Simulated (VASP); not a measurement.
Computed with r2SCAN meta-GGA, VASP's PBE PAW potentials (set 64) (plane waves; VASP).

VASP ran on this input.

POSCAR:
```
AlSb
1
    0.0000000000     3.0914156127     3.0914156127
    3.0914156127     0.0000000000     3.0914156127
    3.0914156127     3.0914156127     0.0000000000
Al Sb
1 1
Direct
 -0.0040434550   0.0040434550  -0.0040434550
  0.2500000000   0.2500000000   0.2500000000
```

INCAR:
```
SYSTEM = AlSb
PREC = Accurate
ENCUT = 480
EDIFF = 1E-7
NELM = 100
ALGO = Normal
LREAL = .FALSE.
LASPH = .TRUE.
ISMEAR = 0
SIGMA = 0.05
METAGGA = R2SCAN
LMIXTAU = .TRUE.
LMAXMIX = 4
LWAVE = .FALSE.
LCHARG = .FALSE.
ISIF = 2
```

File KPOINTS:
```
Automatic mesh
0
Gamma
  8 8 8
```

POTCAR, in this order: Al Sb (PBE.64 set). Program: vasp_std.

**Question.** Predict the energy per atom (σ→0), largest force.

**Answer.** 
The energy per atom (σ→0) is -16.472 eV/atom and the largest force is 0.204 eV/Å.

File OSZICAR:
```
...
DAV:  10    -0.329426704825E+02   -0.13931E-01   -0.12118E-02  1536   0.981E-01    0.647E-02
DAV:  11    -0.329436321250E+02   -0.96164E-03   -0.16447E-03  1584   0.383E-01    0.388E-02
DAV:  12    -0.329438050625E+02   -0.17294E-03   -0.22747E-04  1664   0.150E-01    0.220E-02
DAV:  13    -0.329438417861E+02   -0.36724E-04   -0.10681E-04  1648   0.996E-02    0.612E-03
DAV:  14    -0.329438560245E+02   -0.14238E-04   -0.18053E-05  1656   0.471E-02    0.268E-03
DAV:  15    -0.329438571247E+02   -0.11002E-05   -0.60495E-07  2280   0.686E-03    0.362E-03
DAV:  16    -0.329438572122E+02   -0.87483E-07   -0.18811E-07  1552   0.424E-03
   1 F= -.32943857E+02 E0= -.32943857E+02  d E =-.159925E-11
```

The compound is AlSb in the zinc blende structure. This cell was strained or had an atom moved on purpose.
